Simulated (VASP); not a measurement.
Output of a VASP run:

### OUTCAR
```
 ion  position               nearest neighbor table
   1  0.250  0.000  0.500-   4 2.33   4 2.33   8 2.61   8 2.61   7 2.61   7 2.61   2 2.86   2 2.86
                             3 2.86   5 2.86   5 2.86   6 2.86   6 2.86   3 2.86
   2  0.500  0.250  0.000-   3 2.33   3 2.33   8 2.61   7 2.61   7 2.61   8 2.61   4 2.86   1 2.86
                             4 2.86   5 2.86   6 2.86   5 2.86   6 2.86   1 2.86
   3  0.500  0.750  0.000-   2 2.33   2 2.33   8 2.61   7 2.61   7 2.61   8 2.61   4 2.86   1 2.86
                             4 2.86   5 2.86   6 2.86   5 2.86   6 2.86   1 2.86
   4  0.750  0.000  0.500-   1 2.33   1 2.33   8 2.61   8 2.61   7 2.61   7 2.61   3 2.86   2 2.86
                             3 2.86   5 2.86   5 2.86   6 2.86   6 2.86   2 2.86
   5  0.000  0.500  0.750-   6 2.33   6 2.33   8 2.61   7 2.61   8 2.61   7 2.61   3 2.86   4 2.86
                             1 2.86   4 2.86   1 2.86   2 2.86   3 2.86   2 2.86
   6  0.000  0.500  0.250-   5 2.33   5 2.33   8 2.61   7 2.61   8 2.61   7 2.61   3 2.86   4 2.86
                             1 2.86   4 2.86   1 2.86   2 2.86   3 2.86   2 2.86
   7  0.500  0.500  0.500-   1 2.61   2 2.61   3 2.61   4 2.61   5 2.61   6 2.61   2 2.61   3 2.61
                             1 2.61   4 2.61   5 2.61   6 2.61
   8  0.000  0.000  0.000-   1 2.61   2 2.61   3 2.61   4 2.61   5 2.61   6 2.61   1 2.61   4 2.61
                             5 2.61   6 2.61   2 2.61   3 2.61
  LATTYP: Found a simple cubic cell.
 ALAT       =     4.6644237815
 Subroutine PRICEL returns:
 Original cell was already a primitive cell.
 Subroutine GETGRP returns: Found 48 space group operations
The static configuration has the point symmetry T_h .
 The point group associated with its full space group is O_h .
The dynamic configuration has the point symmetry T_h .
 Subroutine INISYM returns: Found 48 space group operations
 Subroutine IBZKPT returns following result:
 Found     20 irreducible k-points:

 Following reciprocal coordinates:
            Coordinates               Weight
  0.000000  0.000000  0.000000      1.000000
  0.142857  0.000000  0.000000      6.000000
  0.285714  0.000000  0.000000      6.000000
  0.428571  0.000000  0.000000      6.000000
  0.142857  0.142857  0.000000     12.000000
  0.285714  0.142857  0.000000     24.000000
  0.428571  0.142857  0.000000     24.000000
  0.285714  0.285714  0.000000     12.000000
  0.428571  0.285714  0.000000     24.000000
  0.428571  0.428571  0.000000     12.000000
  0.142857  0.142857  0.142857      8.000000
  0.285714  0.142857  0.142857     24.000000
  0.428571  0.142857  0.142857     24.000000
  0.285714  0.285714  0.142857     24.000000
  0.428571  0.285714  0.142857     48.000000
  0.428571  0.428571  0.142857     24.000000
  0.285714  0.285714  0.285714      8.000000
  0.428571  0.285714  0.285714     24.000000
  0.428571  0.428571  0.285714     24.000000
  0.428571  0.428571  0.428571      8.000000
   k-points           NKPTS =     20   k-points in BZ     NKDIM =     20   number of bands    NBANDS=     51
   number of dos      NEDOS =    301   number of ions     NIONS =      8
   total plane-waves  NPLWV =  46656
   dimension x,y,z NGX =    36 NGY =   36 NGZ =   36
   dimension x,y,z NGXF=    72 NGYF=   72 NGZF=   72
   ions per type =               6   2
   PREC   = accura    normal or accurate (medium, high low for compatibility)
   ISTART =      0    job   : 0-new  1-cont  2-samecut
   ICHARG =      2    charge: 1-file 2-atom 10-const
   ISPIN  =      1    spin polarized calculation?
   LNONCOLLINEAR =      F non collinear calculations
   LSORBIT =      F    spin-orbit coupling
   INIWAV =      1    electr: 0-lowe 1-rand  2-diag
   ENCUT  =  500.0 eV  36.75 Ry    6.06 a.u.   8.50  8.50  8.50*2*pi/ulx,y,z
   NELM   =    100;   NELMIN=  2; NELMDL= -5     # of ELM steps
   EDIFF  = 0.1E-05   stopping-criterion for ELM
   LREAL  =      F    real-space projection
   NLSPLINE    = F    spline interpolate recip. space projectors
   LMAXMIX     =    4 max onsite mixed and CHGCAR
   VOSKOWN=      0    Vosko Wilk Nusair interpolation
   EDIFFG = -.2E-01   stopping-criterion for IOM
   NSW    =     40    number of steps for IOM
   NBLOCK =      1;   KBLOCK =     40    inner block; outer block
   IBRION =      2    ionic relax: 0-MD 1-quasi-New 2-CG
   NFREE  =      1    steps in history (QN), initial steepest desc. (CG)
   ISIF   =      3    stress and relaxation
   ISYM   =      2    0-nonsym 1-usesym 2-fastsym
   TEIN   =    0.0    initial temperature
   TEBEG  =    0.0;   TEEND  =   0.0 temperature during run
...
```

### OSZICAR
```
       N       E                     dE             d eps       ncg     rms          rms(c)
DAV:   1     0.134828408267E+04    0.13483E+04   -0.49304E+04  2080   0.185E+03
DAV:   2     0.128878848981E+02   -0.13354E+04   -0.13153E+04  2040   0.641E+02
DAV:   3    -0.752491331506E+02   -0.88137E+02   -0.85774E+02  2611   0.172E+02
DAV:   4    -0.780045802780E+02   -0.27554E+01   -0.27285E+01  2552   0.289E+01
DAV:   5    -0.780560996964E+02   -0.51519E-01   -0.51339E-01  2504   0.399E+00    0.518E+01
DAV:   6    -0.689004032833E+02    0.91557E+01   -0.74960E+01  2308   0.512E+01    0.659E+00
DAV:   7    -0.685619828101E+02    0.33842E+00   -0.34288E+00  2364   0.113E+01    0.638E+00
DAV:   8    -0.684805617869E+02    0.81421E-01   -0.37704E-01  2440   0.240E+00    0.723E-01
DAV:   9    -0.684768600547E+02    0.37017E-02   -0.19665E-02  2584   0.636E-01    0.505E-01
DAV:  10    -0.684760934534E+02    0.76660E-03   -0.34018E-03  2632   0.355E-01    0.132E-01
DAV:  11    -0.684761184922E+02   -0.25039E-04   -0.12078E-04  2432   0.768E-02    0.477E-02
DAV:  12    -0.684761057938E+02    0.12698E-04   -0.34114E-05  2480   0.315E-02    0.210E-02
DAV:  13    -0.684761068552E+02   -0.10614E-05   -0.99653E-06  1888   0.123E-02    0.379E-03
DAV:  14    -0.684761064276E+02    0.42757E-06   -0.20449E-07  1416   0.277E-03
   1 F= -.65309067E+02 E0= -.65306139E+02  d E =-.653091E+02
```

OUTCAR:
```
------------------------ aborting loop because EDIFF is reached ----------------------------------------
  FORCE on cell =-STRESS in cart. coord.  units (eV):
  Direction    XX          YY          ZZ          XY          YZ          ZX
  --------------------------------------------------------------------------------------
  Total        3.0897758      3.0897758      3.0897758      0.0000000      0.0000000     -0.0000000
  in kB       48.7801973     48.7801973     48.7801973      0.0000000      0.0000000     -0.0000000
  external PRESSURE =      -1.2198027 kB  Pullay stress =      50.0000000 kB
  volume of cell :      101.48
      direct lattice vectors                 reciprocal lattice vectors
     4.664423782  0.000000000  0.000000000     0.214388753  0.000000000  0.000000000
     0.000000000  4.664423782  0.000000000     0.000000000  0.214388753  0.000000000
     0.000000000  0.000000000  4.664423782     0.000000000  0.000000000  0.214388753
  FREE ENERGIE OF THE ION-ELECTRON SYSTEM (eV)
  ---------------------------------------------------
  free  energy   TOTEN  =       -68.4761064276 eV

  energy  without entropy=      -68.4673201590  energy(sigma->0) =      -68.47317767
  enthalpy is  TOTEN    =       -65.3090673308 eV   P V=        3.1670390968

 reached required accuracy - stopping structural energy minimisation
```
(Selected blocks of OUTCAR.)

File POSCAR:
```
V3Si
1
    4.6644237815    -0.0000000000     0.0000000000
    0.0000000000     4.6644237815    -0.0000000000
    0.0000000000     0.0000000000     4.6644237815
V Si
6 2
Direct
  0.2500000000   0.0000000000   0.5000000000
  0.5000000000   0.2500000000   0.0000000000
  0.5000000000   0.7500000000   0.0000000000
  0.7500000000   0.0000000000   0.5000000000
  0.0000000000   0.5000000000   0.7500000000
  0.0000000000   0.5000000000   0.2500000000
  0.5000000000   0.5000000000   0.5000000000
  0.0000000000   0.0000000000   0.0000000000
```

**Question.** Reconstruct the remaining input files.

**Answer.** One answer among several that fit: the input of the run itself, PBE GGA, plane waves, VASP's PBE PAW potentials (set 64).

**KPOINTS**
```
Automatic
0
G
 7 7 7
0 0 0
```

INCAR:
```
SYSTEM = V3Si
PREC = Accurate
ENCUT = 500
EDIFF = 1E-6
NELM = 100
ALGO = Normal
LREAL = .FALSE.
LASPH = .TRUE.
ISMEAR = 1
SIGMA = 0.1
GGA = PE
LMAXMIX = 4
LWAVE = .FALSE.
LCHARG = .FALSE.
IBRION = 2
ISIF = 3
NSW = 40
EDIFFG = -0.02
PSTRESS = 50
```

POTCAR, in this order: V_sv Si (PBE.64 set). Program: vasp_std.

The compound is V3Si in the A15 structure. It was relaxed first under an external pressure of 5 GPa. The run is not spin-polarised, so no magnetic state was tried.
